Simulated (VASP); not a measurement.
OSZICAR of a VASP run on NiSb (relaxed from the wurtzite structure, space group P6_3mc):

### OSZICAR
```
...
DAV:   3    -0.209075348861E+02    0.28620E+00   -0.10752E+00  1459   0.203E+01    0.634E-01
DAV:   4    -0.209059913188E+02    0.15436E-02   -0.68956E-02  1430   0.183E+00    0.445E-01
DAV:   5    -0.209037604674E+02    0.22309E-02   -0.58775E-03  1747   0.121E+00    0.211E-01
DAV:   6    -0.209037405928E+02    0.19875E-04   -0.43158E-04  1406   0.161E-01    0.174E-01
DAV:   7    -0.209035536136E+02    0.18698E-03   -0.31462E-04  1906   0.279E-01    0.562E-02
DAV:   8    -0.209035447796E+02    0.88340E-05   -0.93774E-05  1759   0.677E-02    0.988E-03
DAV:   9    -0.209035447100E+02    0.69572E-07   -0.63197E-06  1378   0.191E-02
   9 F= -.20903545E+02 E0= -.20902846E+02  d E =-.299297E+00
       N       E                     dE             d eps       ncg     rms          rms(c)
DAV:   1    -0.209338520745E+02   -0.30307E-01   -0.31716E+00  1374   0.126E+01    0.896E-01
DAV:   2    -0.209243953636E+02    0.94567E-02   -0.60043E-02  1914   0.356E+00    0.486E-01
DAV:   3    -0.209204361226E+02    0.39592E-02   -0.14544E-02  1939   0.183E+00    0.311E-01
DAV:   4    -0.209193928213E+02    0.10433E-02   -0.75909E-03  1535   0.152E+00    0.111E-01
DAV:   5    -0.209192772189E+02    0.11560E-03   -0.52999E-04  1513   0.342E-01    0.337E-02
DAV:   6    -0.209192683681E+02    0.88508E-05   -0.72605E-05  2057   0.105E-01    0.127E-02
DAV:   7    -0.209192679477E+02    0.42041E-06   -0.77418E-06  1404   0.414E-02
  10 F= -.20919268E+02 E0= -.20918845E+02  d E =-.157232E-01
       N       E                     dE             d eps       ncg     rms          rms(c)
DAV:   1    -0.209193878583E+02   -0.11949E-03   -0.13073E-02  1374   0.805E-01    0.574E-02
DAV:   2    -0.209193498928E+02    0.37966E-04   -0.24406E-04  1866   0.237E-01    0.328E-02
DAV:   3    -0.209193445081E+02    0.53846E-05   -0.11864E-04  1623   0.187E-01    0.364E-02
DAV:   4    -0.209193269921E+02    0.17516E-04   -0.65102E-05  1510   0.146E-01    0.480E-03
DAV:   5    -0.209193269896E+02    0.24920E-08   -0.40673E-06  1302   0.158E-02
  11 F= -.20919327E+02 E0= -.20918924E+02  d E =-.157823E-01
       N       E                     dE             d eps       ncg     rms          rms(c)
DAV:   1    -0.209344933152E+02   -0.15166E-01   -0.26199E-01  1422   0.428E+00    0.654E-01
DAV:   2    -0.209355520037E+02   -0.10587E-02   -0.67821E-02  1575   0.479E+00    0.821E-01
DAV:   3    -0.209275924277E+02    0.79596E-02   -0.36239E-02  1502   0.360E+00    0.261E-01
DAV:   4    -0.209262835642E+02    0.13089E-02   -0.41895E-03  1797   0.713E-01    0.615E-02
DAV:   5    -0.209262684284E+02    0.15136E-04   -0.50240E-04  1485   0.297E-01    0.262E-02
DAV:   6    -0.209262625951E+02    0.58333E-05   -0.54174E-05  1658   0.860E-02    0.149E-02
DAV:   7    -0.209262611256E+02    0.14695E-05   -0.12755E-05  1844   0.498E-02    0.351E-03
DAV:   8    -0.209262613303E+02   -0.20471E-06   -0.94325E-07   693   0.146E-02
  12 F= -.20926261E+02 E0= -.20925845E+02  d E =-.693434E-02
       N       E                     dE             d eps       ncg     rms          rms(c)
DAV:   1    -0.209484141495E+02   -0.22153E-01   -0.60925E-01  1422   0.651E+00    0.990E-01
DAV:   2    -0.209506162296E+02   -0.22021E-02   -0.15476E-01  1562   0.727E+00    0.124E+00
DAV:   3    -0.209325460452E+02    0.18070E-01   -0.82173E-02  1488   0.542E+00    0.397E-01
DAV:   4    -0.209294741352E+02    0.30719E-02   -0.96979E-03  1808   0.110E+00    0.917E-02
DAV:   5    -0.209294415141E+02    0.32621E-04   -0.11779E-03  1484   0.453E-01    0.392E-02
DAV:   6    -0.209294266359E+02    0.14878E-04   -0.12318E-04  1657   0.130E-01    0.219E-02
DAV:   7    -0.209294233982E+02    0.32377E-05   -0.28518E-05  1869   0.732E-02    0.530E-03
DAV:   8    -0.209294237758E+02   -0.37758E-06   -0.22827E-06   782   0.231E-02
  13 F= -.20929424E+02 E0= -.20929031E+02  d E =-.100968E-01
       N       E                     dE             d eps       ncg     rms          rms(c)
DAV:   1    -0.209299499503E+02   -0.52655E-03   -0.13254E-02  1416   0.958E-01    0.146E-01
DAV:   2    -0.209299966934E+02   -0.46743E-04   -0.33334E-03  1567   0.105E+00    0.182E-01
DAV:   3    -0.209296067946E+02    0.38990E-03   -0.17687E-03  1480   0.798E-01    0.583E-02
DAV:   4    -0.209295395254E+02    0.67269E-04   -0.20980E-04  1784   0.157E-01    0.146E-02
DAV:   5    -0.209295383953E+02    0.11301E-05   -0.25743E-05  1475   0.679E-02    0.632E-03
DAV:   6    -0.209295379171E+02    0.47814E-06   -0.26437E-06   881   0.217E-02
  14 F= -.20929538E+02 E0= -.20929139E+02  d E =-.102109E-01
       N       E                     dE             d eps       ncg     rms          rms(c)
DAV:   1    -0.209295535764E+02   -0.15181E-04   -0.55507E-04  1407   0.189E-01    0.300E-02
DAV:   2    -0.209295561328E+02   -0.25563E-05   -0.14597E-04  1573   0.219E-01    0.378E-02
DAV:   3    -0.209295391006E+02    0.17032E-04   -0.76401E-05  1472   0.165E-01    0.119E-02
DAV:   4    -0.209295360766E+02    0.30240E-05   -0.91443E-06  1691   0.314E-02    0.314E-03
DAV:   5    -0.209295359757E+02    0.10090E-06   -0.10037E-06   684   0.144E-02
  15 F= -.20929536E+02 E0= -.20929137E+02  d E =-.102090E-01
       N       E                     dE             d eps       ncg     rms          rms(c)
DAV:   1    -0.209322108622E+02   -0.26748E-02   -0.26210E-02  1437   0.262E+00    0.481E-01
DAV:   2    -0.209382785400E+02   -0.60677E-02   -0.67959E-02  1515   0.475E+00    0.801E-01
DAV:   3    -0.209297030519E+02    0.85755E-02   -0.32610E-02  1495   0.341E+00    0.842E-02
DAV:   4    -0.209297232216E+02   -0.20170E-04   -0.12266E-03  1368   0.212E-01    0.539E-02
DAV:   5    -0.209296858282E+02    0.37393E-04   -0.89010E-05  1705   0.166E-01    0.161E-02
DAV:   6    -0.209296855567E+02    0.27146E-06   -0.93710E-06  1392   0.253E-02
  16 F= -.20929686E+02 E0= -.20929293E+02  d E =-.149581E-03
       N       E                     dE             d eps       ncg     rms          rms(c)
DAV:   1    -0.209515543783E+02   -0.21869E-01   -0.23518E-01  1437   0.787E+00    0.144E+00
DAV:   2    -0.210069709290E+02   -0.55417E-01   -0.61533E-01  1518   0.143E+01    0.243E+00
DAV:   3    -0.209290414792E+02    0.77929E-01   -0.29700E-01  1492   0.102E+01    0.265E-01
DAV:   4    -0.209290704604E+02   -0.28981E-04   -0.10296E-02  1368   0.697E-01    0.146E-01
DAV:   5    -0.209288005596E+02    0.26990E-03   -0.74995E-04  1713   0.477E-01    0.349E-02
DAV:   6    -0.209287960362E+02    0.45234E-05   -0.92186E-05  1397   0.777E-02    0.110E-02
DAV:   7    -0.209287958814E+02    0.15479E-06   -0.46693E-06  1326   0.237E-02
  17 F= -.20928796E+02 E0= -.20928423E+02  d E =0.740094E-03
       N       E                     dE             d eps       ncg     rms          rms(c)
DAV:   1    -0.209401257347E+02   -0.11330E-01   -0.10831E-01  1437   0.532E+00    0.985E-01
DAV:   2    -0.209660898580E+02   -0.25964E-01   -0.28634E-01  1493   0.974E+00    0.164E+00
DAV:   3    -0.209296220672E+02    0.36468E-01   -0.13624E-01  1485   0.705E+00    0.158E-01
DAV:   4    -0.209298492740E+02   -0.22721E-03   -0.57319E-03  1380   0.416E-01    0.135E-01
DAV:   5    -0.209296301393E+02    0.21913E-03   -0.43959E-04  1700   0.373E-01    0.447E-02
DAV:   6    -0.209296281143E+02    0.20250E-05   -0.33532E-05  1389   0.408E-02    0.326E-02
DAV:   7    -0.209296149362E+02    0.13178E-04   -0.23650E-05  1897   0.787E-02    0.382E-03
DAV:   8    -0.209296150640E+02   -0.12778E-06   -0.49572E-06  1306   0.139E-02
  18 F= -.20929615E+02 E0= -.20929229E+02  d E =-.790883E-04
       N       E                     dE             d eps       ncg     rms          rms(c)
DAV:   1    -0.209299507985E+02   -0.33586E-03   -0.30331E-03  1437   0.892E-01    0.163E-01
DAV:   2    -0.209306537649E+02   -0.70297E-03   -0.77923E-03  1509   0.161E+00    0.271E-01
DAV:   3    -0.209296657626E+02    0.98800E-03   -0.37380E-03  1501   0.116E+00    0.286E-02
DAV:   4    -0.209296689747E+02   -0.32121E-05   -0.14985E-04  1368   0.698E-02    0.199E-02
DAV:   5    -0.209296638041E+02    0.51706E-05   -0.11482E-05  1671   0.600E-02    0.626E-03
DAV:   6    -0.209296636576E+02    0.14649E-06   -0.98478E-07   690   0.837E-03
  19 F= -.20929664E+02 E0= -.20929275E+02  d E =-.127682E-03
       N       E                     dE             d eps       ncg     rms          rms(c)
DAV:   1    -0.209299361370E+02   -0.27233E-03   -0.25576E-03  1437   0.815E-01    0.152E-01
DAV:   2    -0.209305542996E+02   -0.61816E-03   -0.68404E-03  1515   0.151E+00    0.254E-01
DAV:   3    -0.209296869226E+02    0.86738E-03   -0.32778E-03  1501   0.109E+00    0.260E-02
DAV:   4    -0.209296900989E+02   -0.31763E-05   -0.12936E-04  1371   0.644E-02    0.190E-02
DAV:   5    -0.209296855360E+02    0.45629E-05   -0.10212E-05  1585   0.569E-02    0.570E-03
DAV:   6    -0.209296854150E+02    0.12101E-06   -0.84682E-07   717   0.773E-03
  20 F= -.20929685E+02 E0= -.20929295E+02  d E =-.149439E-03
       N       E                     dE             d eps       ncg     rms          rms(c)
DAV:   1    -0.209297499483E+02   -0.64412E-04   -0.62694E-04  1440   0.402E-01    0.762E-02
DAV:   2    -0.209299049557E+02   -0.15501E-03   -0.17084E-03  1520   0.752E-01    0.127E-01
DAV:   3    -0.209296882659E+02    0.21669E-03   -0.81994E-04  1490   0.543E-01    0.131E-02
DAV:   4    -0.209296889601E+02   -0.69421E-06   -0.32150E-05  1371   0.322E-02    0.947E-03
DAV:   5    -0.209296877754E+02    0.11847E-05   -0.22782E-06   812   0.288E-02    0.247E-03
DAV:   6    -0.209296877065E+02    0.68957E-07   -0.83740E-07   684   0.700E-03
  21 F= -.20929688E+02 E0= -.20929296E+02  d E =-.151731E-03
```

Q: Which electronic solver shows in the log?

A: It is blocked Davidson (ALGO = Normal, or the opening steps of other solvers). The INCAR had ALGO = Normal.

Q: How was spin treated?

A: Without spin polarisation: there is no mag entry.

Q: Can the final energy be trusted as converged?

A: Self-consistency was reached. It stopped with EDIFF = 1E-6, NELM = 100, NSW = 60 and EDIFFG = -0.02 after 21 ionic steps (PBEsol GGA, plane waves, VASP's PBE PAW potentials (set 64)). Energy and stress use the plane-wave basis of the starting cell.

The structure was generated: NiSb was put into the wurtzite type (P6_3mc), which need not be its known phase. This run relaxes it. Symmetry was kept, so distortions that lower it aren't found. The start is the result of an earlier pass. The run is not spin-polarised, so no magnetic state was tried.
